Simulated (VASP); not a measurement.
Computed with PBE GGA, VASP's PBE PAW potentials (set 64) (plane waves; VASP).

Input for VASP

### KPOINTS
```
Automatic
0
gamma
1 1 1
```

File POSCAR:
```
Al35N36
1
    4.6932676572    -8.1289780179     0.0000000000
    4.6932676572     8.1289780179     0.0000000000
    0.0000000000     0.0000000000    10.0192026156
Al N
35 36
Direct
  0.2219221935   0.1109450771   0.2496904753
  0.1096970005   0.2209823713   0.9999778022
  0.2221174914   0.1111944553   0.7501910510
  0.1123777923   0.2214088634   0.5018702794
  0.2230635047   0.4447390677   0.2453516544
  0.1097434839   0.5550661946   0.9999211883
  0.2245050653   0.4453901678   0.7511312678
  0.1124326586   0.5573889876   0.5018547928
  0.2219785339   0.7774679095   0.2496602140
  0.1107793053   0.8885475214   0.9999479560
  0.2221162337   0.7773077539   0.7501503766
  0.1108109632   0.8885654620   0.5004613814
  0.5543339049   0.1103780066   0.2503444346
  0.4443074356   0.2210431101   0.9998755183
  0.5553020088   0.1108996881   0.7497277172
  0.4420500158   0.2215305871   0.5017783618
  0.5547082912   0.4448106041   0.2452326174
  0.4441261641   0.5552585783   0.9876336970
  0.5540001198   0.4454342522   0.7510834893
  0.5547244497   0.7763530999   0.2453295994
  0.4442995198   0.8897002590   0.9999031795
  0.5540163455   0.7749488424   0.7511635045
  0.4420708433   0.8869975605   0.5018012609
  0.8889792488   0.1103993832   0.2503485644
  0.7774876378   0.2219581189   0.0001653821
  0.8886266661   0.1108769091   0.7497596849
  0.7774849405   0.2219006958   0.4994880552
  0.8890305780   0.4450489638   0.2502537993
  0.7784153514   0.5550963266   0.9998435700
  0.8885768678   0.4440773525   0.7497176426
  0.7780635129   0.5574311376   0.5017651553
  0.8884910172   0.7775063626   0.2496696475
  0.7784935822   0.8897182557   0.9998834480
  0.8882985829   0.7773215689   0.7501207352
  0.7780077180   0.8870358791   0.5018174499
  0.2214986725   0.1100312573   0.4415127280
  0.1100053848   0.2197749527   0.1899180773
  0.2217135738   0.1104267075   0.9408779350
  0.1106968131   0.2215749557   0.6918737219
  0.1955843875   0.4310444879   0.4316446524
  0.1101018003   0.5567500673   0.1899123228
  0.2158091682   0.4410683232   0.9444015190
  0.1106819478   0.5554784360   0.6918978374
  0.2216157393   0.7779035000   0.4414492040
  0.1108226147   0.8886027137   0.1914089327
  0.2217424560   0.7776547072   0.9408387658
  0.1108722327   0.8885909213   0.6914897066
  0.5548723586   0.1106326079   0.4417146776
  0.4426704745   0.2197830006   0.1898465512
  0.5557581080   0.1110888967   0.9407317853
  0.4439750606   0.2216033638   0.6918320485
  0.5684891379   0.4309452758   0.4314633219
  0.4441470384   0.5553131305   0.1856083968
  0.5583030167   0.4411597959   0.9443589870
  0.4442119937   0.5553342233   0.7226747918
  0.5684522524   0.8039945589   0.4315096001
  0.4426866816   0.8893427901   0.1898858548
  0.5583418366   0.7835937573   0.9444072505
  0.4440118064   0.8888300103   0.6918593320
  0.8887889684   0.1107138597   0.4416662815
  0.7774381115   0.2219437375   0.1920586066
  0.8883318036   0.1110961113   0.9407401650
  0.7774483418   0.2218952832   0.6906790804
  0.8887948602   0.4445033217   0.4416793821
  0.7797299860   0.5567944207   0.1898225475
  0.8883606361   0.4436657110   0.9407385394
  0.7778513046   0.5554350118   0.6918469945
  0.8893718918   0.7779344845   0.4414508582
  0.7796893436   0.8893853406   0.1898660428
  0.8890039403   0.7776476731   0.9408303608
  0.7778772279   0.8887972304   0.6918401870
```

INCAR:
```
SYSTEM = Al35N36
PREC = Normal
ENCUT = 400
EDIFF = 1E-6
NELM = 100
ALGO = Fast
LREAL = Auto
LASPH = .TRUE.
ISMEAR = 0
SIGMA = 0.05
GGA = PE
LWAVE = .TRUE.
LCHARG = .FALSE.
NELMIN = 4
ISYM = 0
NELECT = 287.0
ISPIN = 2
NUPDOWN = 3
MAGMOM = 71*0.0423
LORBIT = 11
LHYPERFINE = .TRUE.
```

POTCAR, in this order: Al N (PBE.64 set). Program: vasp_gam. Read from the step before: WAVECAR.

Output

### OSZICAR
```
       N       E                     dE             d eps       ncg     rms          rms(c)
DAV:   1    -0.504133088554E+03   -0.50413E+03   -0.35137E-05   976   0.161E-02    0.119E-02
RMM:   2    -0.504133085451E+03    0.31039E-05   -0.14731E-05   734   0.668E-03    0.933E-03
RMM:   3    -0.504133085984E+03   -0.53374E-06   -0.29816E-06   633   0.362E-03    0.542E-03
RMM:   4    -0.504133085765E+03    0.21968E-06   -0.24124E-06   590   0.243E-03
   1 F= -.50413309E+03 E0= -.50413274E+03  d E =-.694357E-03  mag=     3.0000
```

**OUTCAR**
```
------------------------ aborting loop because EDIFF is reached ----------------------------------------
  FORCE on cell =-STRESS in cart. coord.  units (eV):
  Direction    XX          YY          ZZ          XY          YZ          ZX
  --------------------------------------------------------------------------------------
  Total       20.0330571     20.3065428     15.1724052      0.0049683      0.0176510      0.0030409
  in kB       41.9839585     42.5571118     31.7973252      0.0104123      0.0369919      0.0063730
  external PRESSURE =      38.7794652 kB  Pullay stress =       0.0000000 kB
  volume of cell :      764.49
      direct lattice vectors                 reciprocal lattice vectors
     4.693267657 -8.128978018  0.000000000     0.106535582 -0.061508347  0.000000000
     4.693267657  8.128978018  0.000000000     0.106535582  0.061508347  0.000000000
     0.000000000  0.000000000 10.019202616     0.000000000  0.000000000  0.099808342
 POSITION                                       TOTAL-FORCE (eV/Angst)
 -----------------------------------------------------------------------------------
      1.56224     -0.90213      2.50170        -0.002188     -0.009050     -0.002566
      1.55197      0.90464     10.01898         0.009839     -0.000151     -0.005069
      1.56432     -0.90169      7.51632        -0.004088     -0.009803      0.003916
      1.56655      0.88631      5.02834         0.010060     -0.004887     -0.013353
      3.13418      1.80200      2.45823         0.009956     -0.000511     -0.000186
      3.12013      3.62002     10.01841         0.008173     -0.000898      0.000703
      3.14400      1.79557      7.52574         0.005810      0.007108      0.006430
      3.14365      3.61704      5.02818         0.010098      0.008415     -0.006909
      4.69067      4.51556      2.50140         0.001558      0.001498      0.001148
      4.69011      6.32246     10.01868         0.003940     -0.003752      0.003593
      4.69056      4.51314      7.51591         0.004287     -0.001906      0.008912
      4.69034      6.32235      5.01422         0.006327     -0.002130      0.005015
      3.11967     -3.60891      2.50825         0.006907     -0.003208     -0.003075
      3.12267     -1.81491     10.01796         0.004116      0.003720      0.005816
      3.12666     -3.61254      7.51167         0.000595     -0.009583      0.007190
      3.11436     -1.79260      5.02742        -0.014213     -0.006711      0.000375
      4.69101     -0.89336      2.45704        -0.002925     -0.001281     -0.002533
      4.69038      0.90339      9.89530         0.008021      0.002262     -0.017534
      4.69061     -0.88253      7.52526         0.003118     -0.000751      0.009439
      6.24710      1.80161      2.45801        -0.007986      0.005619     -0.012017
      6.26082      3.62065     10.01823         0.000341     -0.010774      0.003596
      6.23719      1.79596      7.52606         0.012595      0.010352      0.003027
      6.23767      3.61680      5.02765        -0.003461      0.014182      0.005162
      4.69035     -6.32906      2.50829        -0.001180      0.009073     -0.003701
      4.69067     -4.51589      0.00166        -0.006796      0.002554     -0.010819
      4.69094     -6.32231      7.51199        -0.005662      0.008323      0.005246
      4.69038     -4.51633      5.00447         0.000437      0.011792      0.000112
      6.26119     -3.60912      2.50734        -0.006658     -0.003102      0.007816
      6.25853     -1.81536     10.01764        -0.004169      0.008445      0.005808
      6.25450     -3.61333      7.51157        -0.003104     -0.002918      0.009695
      6.26783     -1.79352      5.02729        -0.005956      0.003895     -0.001656
      7.81897     -0.90219      2.50149         0.005792     -0.010194     -0.005549
      7.82936      0.90414     10.01803        -0.014952      0.007684      0.003560
      7.81720     -0.90213      7.51561        -0.002037      0.001700      0.007452
      7.81450      0.88629      5.02781        -0.003501      0.003328     -0.007182
      1.55596     -0.90612      4.42361         0.004354      0.004457     -0.009021
      1.54775      0.89231      1.90283         0.008725     -0.002553      0.001317
      1.55882     -0.90465      9.42685         0.004781      0.005787      0.007790
      1.55944      0.90133      6.93202        -0.007978      0.005753     -0.000391
      2.94094      1.91405      4.32474        -0.016575     -0.009284     -0.001184
      3.12971      3.63079      1.90277        -0.001839     -0.012268     -0.006350
      3.08290      1.83113      9.46215        -0.016487      0.003448     -0.011718
      3.12647      3.61574      6.93226        -0.008637     -0.000509     -0.003988
      4.69101      4.52205      4.42297        -0.010534      0.004599     -0.000878
      4.69057      6.32256      1.91776         0.000652      0.006984     -0.011020
      4.69044      4.51900      9.42645        -0.001557     -0.005371      0.012181
      4.69075      6.32206      6.92818        -0.000476      0.007302     -0.004240
      3.12339     -3.61122      4.42563         0.009033      0.001854     -0.003279
      3.10907     -1.81185      1.90211         0.003604      0.006306      0.003051
      3.12969     -3.61471      9.42538         0.009555     -0.001997      0.003418
      3.12374     -1.80765      6.93161        -0.003290      0.001987      0.000139
      4.69061     -1.11809      4.32292         0.012868     -0.005062      0.008626
      4.69073      0.90367      1.85965        -0.005023     -0.000519     -0.002715
      4.69075     -0.95225      9.46172        -0.003488     -0.020948     -0.009953
      4.69114      0.90331      7.24063        -0.013778     -0.001465      0.016210
      6.44126      1.91472      4.32338         0.014851     -0.016205      0.010386
      6.25157      3.63086      1.90250        -0.000024     -0.011506     -0.003748
      6.29806      1.83107      9.46221         0.019016      0.009122     -0.010661
      6.25538      3.61592      6.93188        -0.004056      0.000438      0.000038
      4.69093     -6.32496      4.42514        -0.003654     -0.003294      0.004921
      4.69037     -4.51560      1.92427         0.000414     -0.001353     -0.006365
      4.69058     -6.31813      9.42547         0.001698      0.002748      0.004275
      4.69019     -4.51608      6.92005         0.007823     -0.004227      0.002743
      6.25753     -3.61164      4.42528        -0.001387     -0.000498     -0.003361
      6.27267     -1.81224      1.90187        -0.009965      0.008865      0.001573
      6.25156     -3.61492      9.42545        -0.009274     -0.005914      0.001189
      6.25747     -1.80802      6.93176         0.006094     -0.002916     -0.005010
      7.82512     -0.90587      4.42299        -0.003302     -0.002398     -0.003423
      7.83341      0.89172      1.90231        -0.007318      0.002686     -0.000577
      7.82204     -0.90521      9.42637        -0.003427      0.010328      0.005605
      7.82215      0.90167      6.93169         0.005509     -0.002722      0.002561
 -----------------------------------------------------------------------------------
    total drift:                               -0.003131      0.000324      0.031566
  FREE ENERGIE OF THE ION-ELECTRON SYSTEM (eV)
  ---------------------------------------------------
  free  energy   TOTEN  =      -504.1330857646 eV

  energy  without entropy=     -504.1323914071  energy(sigma->0) =     -504.13273859

 total charge

# of ion       s       p       d       tot
------------------------------------------
    1        0.366   0.437   0.000   0.803
    2        0.367   0.443   0.000   0.811
    3        0.367   0.438   0.000   0.804
    4        0.371   0.445   0.000   0.816
    5        0.366   0.437   0.000   0.802
    6        0.367   0.443   0.000   0.811
    7        0.367   0.445   0.000   0.812
    8        0.371   0.445   0.000   0.816
    9        0.366   0.437   0.000   0.803
   10        0.366   0.436   0.000   0.802
   11        0.367   0.438   0.000   0.804
   12        0.368   0.438   0.000   0.806
   13        0.366   0.434   0.000   0.800
...
```
(Selected blocks of OUTCAR.)

At this cut-off the stress carries a Pulay error, which pulls relaxed volumes low. The cell is charged, with a uniform compensating background.  The supercell is sampled at Γ alone, which is coarse: total energies, pressure and levels can be off, energies of defects by several tenths of an eV.

The cell is a supercell with a defect, built from AlN (wurtzite): vac_Al, charge -2. NUPDOWN = 3 holds it in an excited high-spin state, with one electron in the conduction band and two holes at the vacancy. The ground state expected at this charge has a single hole and one unpaired electron.
